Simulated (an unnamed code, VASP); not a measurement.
# Cross-check of AlGa3N4 between VASP and the unnamed code, part 3 of 3

Wanted: the spread between two codes on one cell, functional and k mesh. The cell is generated by rule, not measured, and may not be a known phase. The cell is taken from a series of runs on this material, whose earlier steps may have relaxed, scaled, displaced or heated it; both programs get it as it stands.

VASP 6.6.1 and the unnamed code.

So far: The starting structure; VASP: zone-centre phonons, LDA.

The structure was built from a prototype and need not be the compound's stable phase.

## 3. The unnamed code: zone-centre phonons, LDA

Level of this step: the unnamed code beside VASP: Kohn-Sham DFT, plane waves, LDA (unnamed code).

The unnamed code runs on its PAW soft_1 files.

The same cell, functional (in two slightly different forms) and mesh now go to the unnamed code, which takes its cutoff from its data sets.

Contents of input.yaml:

```yaml
crystal:
  lattice:
    - [3.1357763656, 0.0, 0.0]
    - [0.0, 5.4271735612, -0.0017057092]
    - [0.0, -0.0015960152, 5.0974264777]
  atoms:
    - { symbol: "N", position: [0.0, 0.3327416527, 0.3689716747] }
    - { symbol: "N", position: [0.5, 0.8337599287, 0.3793785248] }
    - { symbol: "N", position: [0.5, 0.1732951074, 0.8820151975] }
    - { symbol: "N", position: [1.0, 0.6602342847, 0.8801082774] }
    - { symbol: Al, position: [0.0, 0.3326335896, -0.0006597414] }
    - { symbol: Ga, position: [0.5, 0.8337967307, 0.00030517] }
    - { symbol: Ga, position: [0.5, 0.1683999145, 0.5009477598] }
    - { symbol: Ga, position: [1.0, 0.6651387917, 0.5009331372] }
kpoints:
  mp_grid: { grid: [8, 5, 5] }
hamiltonian:
  xc: lda
  pseudopotentials: { kind: paw, paw: { folder: soft_1 }, xc_functional: pbe }
scf:
  occupations: { method: fixed }
output:
  eigenvalues: true
phonons:
  method: dfpt
  dielectric: true
  rigid_motions: translations
```

Started as:

```sh
> dft run input.yaml --threads 4 --pin off --max-ram 16384MiB --backend cpu --events-out ev --progress --plain --runs-dir out
```

Numbers of over 12 decimals in the logs are rounded to 6 here.

Log:

```text
Engine: dft, aarch64-unknown-linux-gnu
Pseudopotentials: kind: paw
Pseudopotential: N, paw, valence charge 5, recommended cutoff 420 eV (normal), soft_1/N.paw
Pseudopotential: Al, paw, valence charge 3, recommended cutoff 420 eV (normal), soft_1/Al.paw
Pseudopotential: Ga, paw, valence charge 13, recommended cutoff 420 eV (normal), soft_1/Ga.paw
Functional definition: SPW92
  exchange = slater_x
  correlation = pw_c
Crystal: 8 atoms, lattice volume = 86.750 Å³
Basis set: ecut = 420 eV, 1701 PW (Γ), exchange–correlation on 48×80×72 points (8 copies of the dense FFT grid, shifted against one another)
Bands: 39, of which v1, the nominal top of the filled ones, is band 31 counted from 1 (30 counted from 0)
Symmetry: 2 space group operations
k-points: 101 of 200 (irreducible under 1 space group operation, time reversal used)
Non-local potential: N, projectors of the file, l = 0: 2, l = 1: 2, l = 2: 1
Non-local potential: Al, projectors of the file, l = 0: 2, l = 1: 2, l = 2: 1
Non-local potential: Ga, projectors of the file, l = 0: 2, l = 1: 2, l = 2: 3, l = 3: 1
PAW form: soft (Blöchl's): semilocal exchange-correlation on the pseudo side does not see the compensation charge
PAW frozen core: N, regenerated for the run's functional, and the local potential with it (the file was generated under x = pbe(κ = 0.804, μ = 0.219515), c = pbe(β = 0.066725))
PAW frozen core: Al, regenerated for the run's functional, and the local potential with it (the file was generated under x = pbe(κ = 0.804, μ = 0.219515), c = pbe(β = 0.066725))
PAW frozen core: Ga, regenerated for the run's functional, and the local potential with it (the file was generated under x = pbe(κ = 0.804, μ = 0.219515), c = pbe(β = 0.066725))
PAW one-centre angular grid: N, 110 points (default); XC on 64 Gauss nodes
PAW one-centre angular grid: Al, 110 points (default); XC on 64 Gauss nodes
PAW one-centre angular grid: Ga, 590 points (default); XC on 64 Gauss nodes
Initial density: superposition of atomic densities (chi_scale 0.1, normalization cell, long waves kept (reshape's long-wave potential 0.10 eV rms))
Initial wavefunctions: pseudopotential atomic-orbital guess
Functional: x = slater, c = lda
SCF iter   1: F=—  HF=-13139.491354 eV  |F-HF|=—  |Δ(HF+E_count)|=         —  Δρ=1.16e-1  dr2=1.08e1  ethr=3.10e-3  ⟨swp⟩=4.6  Hψ=12493  notcnv=0  defer=576
preconditioner: auto → Resta (q_TF=auto, 2.580 Å⁻¹)  ε∞=4.4  [insulator: Δε(μ)=3.586 eV  Ē_g=16.937 eV  n_scr=22 (ndim 8)  ℏωp=31.4 eV  f_vac=0.000  ε∞_Penn≈4.4]
SCF iter   2: F=—  HF=-13136.511719 eV  |F-HF|=—  |Δ(HF+E_count)|=    2.98e0  Δρ=4.64e-2  dr2=1.08e0  ethr=3.10e-3  ⟨swp⟩=2.4  Hψ=8436  notcnv=0  defer=539
SCF iter   3: F=—  HF=-13136.201467 eV  |F-HF|=—  |Δ(HF+E_count)|=   3.10e-1  Δρ=1.87e-2  dr2=2.25e-1  ethr=1.74e-3  ⟨swp⟩=2.0  Hψ=3863  notcnv=0  defer=597
SCF iter   4: F=—  HF=-13136.124396 eV  |F-HF|=—  |Δ(HF+E_count)|=   7.71e-2  Δρ=2.50e-3  dr2=5.94e-3  ethr=3.62e-4  ⟨swp⟩=2.9  Hψ=6771  notcnv=0  defer=606
SCF iter   5: F=—  HF=-13136.123633 eV  |F-HF|=—  |Δ(HF+E_count)|=   7.63e-4  Δρ=2.46e-3  dr2=2.47e-3  ethr=9.59e-6  ⟨swp⟩=2.5  Hψ=7023  notcnv=0  defer=606
SCF iter   6: F=—  HF=-13136.123231 eV  |F-HF|=—  |Δ(HF+E_count)|=   4.03e-4  Δρ=4.96e-4  dr2=1.52e-4  ethr=3.98e-6  ⟨swp⟩=2.0  Hψ=6892  notcnv=0  defer=606
SCF iter   7: F=—  HF=-13136.123216 eV  |F-HF|=—  |Δ(HF+E_count)|=   1.50e-5  Δρ=1.73e-4  dr2=2.75e-5  ethr=2.44e-7  ⟨swp⟩=2.0  Hψ=6713  notcnv=0  defer=351
SCF iter   8: F=—  HF=-13136.123211 eV  |F-HF|=—  |Δ(HF+E_count)|=   4.33e-6  Δρ=4.83e-5  dr2=1.61e-6  ethr=4.44e-8  ⟨swp⟩=2.2  Hψ=6168  notcnv=0  defer=300
SCF iter   9: F=—  HF=-13136.123212 eV  |F-HF|=—  |Δ(HF+E_count)|=   4.37e-7  Δρ=9.83e-6  dr2=7.64e-8  ethr=2.60e-9  ⟨swp⟩=2.7  Hψ=6846  notcnv=0  defer=298
SCF iter  10: F=—  HF=-13136.123212 eV  |F-HF|=—  |Δ(HF+E_count)|=   1.63e-8  Δρ=6.18e-6  dr2=2.83e-8  ethr=1.23e-10  ⟨swp⟩=2.0  Hψ=6767  notcnv=0  defer=298
SCF iter  11: F=—  HF=-13136.123212 eV  |F-HF|=—  |Δ(HF+E_count)|=   1.51e-8  Δρ=1.33e-6  dr2=9.97e-10  ethr=4.57e-11  ⟨swp⟩=2.0  Hψ=6747  notcnv=0  defer=298
SCF iter  12: F=—  HF=-13136.123212 eV  |F-HF|=—  |Δ(HF+E_count)|=  3.80e-10  Δρ=5.58e-7  dr2=2.19e-10  ethr=1.00e-12  ⟨swp⟩=13.0  Hψ=23224  notcnv=0
SCF iter  13: F=-13136.123212 eV  HF=-13136.123212 eV  |F-HF|=5.82e-11  |Δ(HF+E_count)|=  1.27e-11  Δρ=2.65e-7  dr2=4.95e-11  ethr=1.00e-12  ⟨swp⟩=5.7  Hψ=17193  notcnv=0
SCF 1 converged in 13 iterations: F = -13136.123212 eV  dr2 = 4.95e-11
  greatest PAW one-centre occupation: 0.996 electrons in one spin orbital (limit 2), on the Ga atom at site 5 (counted from 0), in its partial waves of l = 2
NSCF: frozen V_eff on 8 k-points
[...]
DFPT response loops at Γ: preconditioner auto → Resta (q_TF=auto, 2.580 Å⁻¹)  ε∞=4.5 (no band partly filled); β = 1.00, the filter's whole step (`scf.mixing.beta` (0.50) is not read by the response loops at its default; to damp them type it under 1.00, their step now; it binds the ground state too); Broyden in place of MSR1
WARN: field response: ε∞ stands inside a basis, on 12×8×8 points; the force constants stand on the 8×5×5 k-mesh, whose period is 11.97 times the interband length at k = (0.0000, 0.0000, 0.0000), direct gap 2.625 eV, under 14: take them and everything formed from them as unconverged, and compare with a denser kpoints.mp_grid
SCF converged after 13 iterations
Free energy (F): -13136.123212 eV
Harris-Foulkes:  -13136.123212 eV  (|F-HF|=5.82e-11)
Internal energy: -13136.123212 eV  (E = F + TS)
E sigma→0 (E₀):  -13136.123212 eV
Fermi energy:    9.182514 eV
--- Per-component energies (eV) ---
  E_band       = -13.208274
  E_kinetic    = 882.473331
  E_local      = -4939.639919  (includes V_loc(G=0)·N_el)
  E_nonlocal   = -108.369870
  E_hartree    = 2999.900441
  E_xc         = -463.687274
  E_vxc        = -501.209287  (∫ρ·V_xc dr)
  E_paw        = -6683.219902  (= ΣΔE_a)
  E_vpaw       = -1346.265982  (= ΣTr[D̂ρ^β])
  E_aug_tail   = 0.002776  (compensation charges beyond the density's cutoff)
  E_ewald      = -4829.144131
  E_core_change = 5.561337  (= ΣΔE_core)
  E_smearing   = -0.000000  (= −TS)
  E_closure    = 0.000000  (closes the sum)
  Σ components = -13136.123212   (vs F -13136.123212, Δ=0.00e0)
--- Band table (eV; the first three rows and the last of 101) ---
  k-point 0: bands = [... 27 lower, 8.2959, 9.0907, 9.1535, 9.1825, 11.8075, 13.9645, 14.4232, 14.9834, ... 4 higher]
  k-point 1: bands = [... 27 lower, 8.2020, 8.2762, 9.0602, 9.0884, 12.5615, 13.8157, 14.1332, 14.6581, ... 4 higher]
  k-point 2: bands = [... 27 lower, 8.3884, 8.4345, 8.8649, 8.8733, 13.4266, 13.7357, 14.0617, 14.4586, ... 4 higher]
  k-point 100: bands = [... 27 lower, 7.3639, 7.4050, 7.9129, 7.9539, 13.8855, 13.8934, 14.4530, 14.8920, ... 4 higher]
--- Phonons (Γ-DFPT): 24 representative perturbations + reference, on 101 of 200 k-points (Σ response iterations 91) ---
  k mesh reduced under 1 symmetry operation, with k and −k counted as one. Each operation leaves every solved perturbation unchanged. A smaller set is not considered because the run solves the response to a homogeneous field
  ASR residual: 3.649e-4 → 0.000e0 eV/Å²; symmetrization residual: 8.260e-6 eV/Å²
  ASR residual per site (eV/Å²): 3.65e-4 4.57e-5 4.65e-5 9.61e-5 3.85e-5 2.02e-4 2.48e-4 6.05e-5
  Γ frequencies (cm⁻¹): 0.00 0.00 0.00 140.44 154.05 160.30 197.58 246.48 263.24 316.66 402.25 412.17 562.75 569.78 571.03 571.55 591.06 608.67 634.80 656.94 665.03 698.29 707.62 715.02
  ε∞ (high-frequency dielectric tensor):
        5.278097     0.000000    -0.000000
        0.000000     5.275040    -0.003055
       -0.000000    -0.003055     5.433117
  ε⁰ (static dielectric tensor: ions relaxed, cell fixed):
        9.226363     0.000000    -0.000000
        0.000000     9.254183    -0.003174
       -0.000000    -0.003174    10.253511
  ε⁰ − ε∞ (ionic part):
        3.948266     0.000000    -0.000000
        0.000000     3.979143    -0.000119
       -0.000000    -0.000119     4.820394
  softest optical mode at Γ: 140.44 cm⁻¹; the repairs (sum rule, projections) moved no ω² at Γ by more than (3.32 cm⁻¹)²
  Born effective charges Z* (e; rows j = field, columns β = displacement):
    site 0:
        -2.63795   -0.00000    0.00000
        -0.00000   -2.65067   -0.00172
         0.00000   -0.02109   -2.68404
    site 1:
        -2.58051   -0.00000    0.00000
        -0.00000   -2.57275   -0.00134
         0.00000    0.02029   -2.69280
    site 2:
        -2.41757   -0.00000    0.00000
        -0.00000   -2.55288    0.02698
         0.00000   -0.00347   -2.72007
    site 3:
        -2.61464   -0.00000    0.00000
        -0.00000   -2.50022   -0.02849
         0.00000   -0.00195   -2.70421
    site 4:
         2.48763    0.00000   -0.00000
         0.00000    2.62211    0.02207
        -0.00000    0.01185    2.72869
    site 5:
[...]
site 6:
[...]
site 7:
[...]
Z* charge neutrality: 8.217e-3 e pre-enforcement
  solved inside a basis spanned on kpoints, on 12×8×8 k-points, its susceptibility summed on 14×8×10: ε∞ is read to err by 2.0e-2, Z* by 1.6e-2 e (field_mesh: kpoints solves on kpoints); Z* is corrected for what the basis lacks
  optical modes at Γ without the LO–TO term, one row a degenerate level:
      ω (cm⁻¹)  modes    IR ((D/Å)²/amu)
[...]
optical modes at Γ + LO–TO along q̂ = [1.0000, 0.0000, 0.0000]:
      ω (cm⁻¹)  modes    IR ((D/Å)²/amu)
[...]
optical modes at Γ + LO–TO along q̂ = [0.0000, 1.0000, 0.0000]:
      ω (cm⁻¹)  modes    IR ((D/Å)²/amu)
[...]
optical modes at Γ + LO–TO along q̂ = [0.0000, 0.0000, 1.0000]:
      ω (cm⁻¹)  modes    IR ((D/Å)²/amu)
[...]
608.67      1             0.9329
        629.67      1            16.6259
        655.22      1             2.2277
        665.03      1            12.9018
        695.86      1             3.7941
        702.21      1             1.8323
        711.10      1             1.1546
        787.98      1            55.9187
```

It took 6.1 min on 4 threads of Arm Neoverse V1, shared host; peak memory 2.1 GiB.

## 4. Comparison

Known differences besides the potentials themselves: fixed occupations in the unnamed code, narrow Gaussian smearing in VASP; the cutoff is 420 eV in the unnamed code and 600 eV in VASP; VASP's log shows a relativistic correction to its local exchange, the unnamed code's none. Total energies have different zeros and are not compared.

The two programs side by side:

```tsv
quantity	unnamed code	VASP	difference
ε∞ xx	5.28	5.26	+0.26 %
ε∞ yy	5.28	5.24	+0.64 %
ε∞ zz	5.43	5.40	+0.54 %
Born charge of N1 (mean of the diagonal) (e)	-2.66	-2.65	-0.01
Born charge of Al5 (mean of the diagonal) (e)	2.61	2.59	+0.02
Born charge of Ga6 (mean of the diagonal) (e)	2.61	2.61	0.00
optical mode 1 (cm⁻¹)	140.4	140.2	+0.15 %
optical mode 2 (cm⁻¹)	154.1	153.8	+0.15 %
optical mode 3 (cm⁻¹)	160.3	160.0	+0.19 %
optical mode 4 (cm⁻¹)	197.6	197.9	-0.16 %
optical mode 5 (cm⁻¹)	246.5	246.6	-0.06 %
optical mode 6 (cm⁻¹)	263.2	264.1	-0.34 %
optical mode 7 (cm⁻¹)	316.7	318.7	-0.63 %
optical mode 8 (cm⁻¹)	402.2	404.3	-0.51 %
optical mode 9 (cm⁻¹)	412.2	414.3	-0.52 %
optical mode 10 (cm⁻¹)	562.8	567.2	-0.79 %
optical mode 11 (cm⁻¹)	569.8	574.8	-0.87 %
optical mode 12 (cm⁻¹)	571.0	576.0	-0.86 %
optical mode 13 (cm⁻¹)	571.5	576.5	-0.86 %
optical mode 14 (cm⁻¹)	591.1	595.7	-0.78 %
optical mode 15 (cm⁻¹)	608.7	613.6	-0.81 %
optical mode 16 (cm⁻¹)	634.8	639.6	-0.76 %
optical mode 17 (cm⁻¹)	656.9	660.9	-0.60 %
optical mode 18 (cm⁻¹)	665.0	670.3	-0.79 %
optical mode 19 (cm⁻¹)	698.3	702.1	-0.55 %
optical mode 20 (cm⁻¹)	707.6	711.5	-0.54 %
```

Modes are paired by rising frequency, not by their patterns, so a pair may set unlike modes beside each other; they are those without the splitting of longitudinal modes.

## 5. Results

```yaml
r_m_s_difference_of_the_optical_zone_centre_modes_each_program_s_sorted_by_frequency_zone_centre_phonons_lda: 3.6 cm⁻¹
difference_in_optical_mode_11_zone_centre_phonons_lda: -0.9 %
```

The r.m.s. difference of the optical zone-centre modes, each program's sorted by frequency is 3.6 cm⁻¹ (zone-centre phonons, LDA). Among the rows given in per cent, the largest difference of the zone-centre phonons, LDA pair is in optical mode 11, -0.9 %. How closely two codes agree says nothing of how well the functional describes the real material.

[Lines on the potential files, build, host, timing and source positions are cut from VASP's logs without a mark.]

[Logs are printed without paths, hosts, clocks, repeated set-up lines and the standing remarks that a program may print on its own settings, such as how far it seeks lower states.]

[Hosts, paths, dates, database ids (printed as entryN), source tags and the programs' standing remarks are cut or masked in the printed files.]

[VASP runs that did not converge can be left out without a line of their own.]
